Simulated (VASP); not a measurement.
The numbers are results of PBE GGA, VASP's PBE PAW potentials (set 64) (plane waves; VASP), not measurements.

A VASP calculation is set up with these files.

### INCAR
```
SYSTEM = Nb(111) slab
PREC = Normal
ENCUT = 400
EDIFF = 1E-6
NELM = 100
ALGO = Normal
LREAL = .FALSE.
LASPH = .TRUE.
ISMEAR = 1
SIGMA = 0.1
GGA = PE
LMAXMIX = 4
LWAVE = .FALSE.
LCHARG = .FALSE.
NELMIN = 4
LDIPOL = .TRUE.
IDIPOL = 3
DIPOL = 0.5 0.5 0.5
LVHAR = .TRUE.
LORBIT = 11
```

**POSCAR**
```
Nb(111) slab
1.0
  4.6790822083   0.0000000000   0.0000000000
 -2.3395406028   4.0522037710   0.0000000000
  0.0000000000   0.0000000000  30.3209566212
Nb
16
direct
  0.0000000000   0.0000000000   0.2746239035
  0.6666670000   0.3333330000   0.2969445773
  0.3333330000   0.6666670000   0.3237059525
  0.0000000000   0.0000000000   0.3601538404
  0.6666670000   0.3333330000   0.3890039621
  0.3333330000   0.6666670000   0.4206303761
  0.0000000000   0.0000000000   0.4522142418
  0.6666670000   0.3333330000   0.4832141335
  0.3333330000   0.6666670000   0.5167858665
  0.0000000000   0.0000000000   0.5477857582
  0.6666670000   0.3333330000   0.5793696239
  0.3333330000   0.6666670000   0.6109960379
  0.0000000000   0.0000000000   0.6398461596
  0.6666670000   0.3333330000   0.6762940475
  0.3333330000   0.6666670000   0.7030554227
  0.0000000000   0.0000000000   0.7253760965
```

KPOINTS:
```
Automatic mesh
0
Gamma
7 7 1
0 0 0
```

POTCAR, in this order: Nb_sv (PBE.64 set). Program: vasp_std. Read from the step before: WAVECAR.

**Question.** Estimate the energy per atom (σ→0), band gap (on the k-mesh).

**Answer.** 
The energy per atom (σ→0) comes out as -9.862 eV/atom. The band gap (on the k-mesh) is none (metal, semimetal or under 0.01 eV).

### OSZICAR
```
...
DAV:   1    -0.157782131475E+03   -0.15778E+03   -0.10977E-03  3184   0.171E-01    0.928E-02
DAV:   2    -0.157796346513E+03   -0.14215E-01   -0.35079E-02  3272   0.908E-01    0.572E-01
DAV:   3    -0.157782005915E+03    0.14341E-01   -0.29296E-02  3128   0.776E-01    0.115E-01
DAV:   4    -0.157781654251E+03    0.35166E-03   -0.17731E-03  3000   0.174E-01    0.117E-02
DAV:   5    -0.157781671558E+03   -0.17307E-04   -0.18536E-04  2872   0.327E-02    0.452E-03
DAV:   6    -0.157781672373E+03   -0.81477E-06   -0.12164E-05  2224   0.114E-02    0.290E-03
DAV:   7    -0.157781672458E+03   -0.85533E-07   -0.84734E-07  1464   0.514E-03
   1 F= -.15778167E+03 E0= -.15778598E+03  d E =0.129087E-01
```

The cell is a thin slab with vacuum, built from Nb (bcc): (111) face.
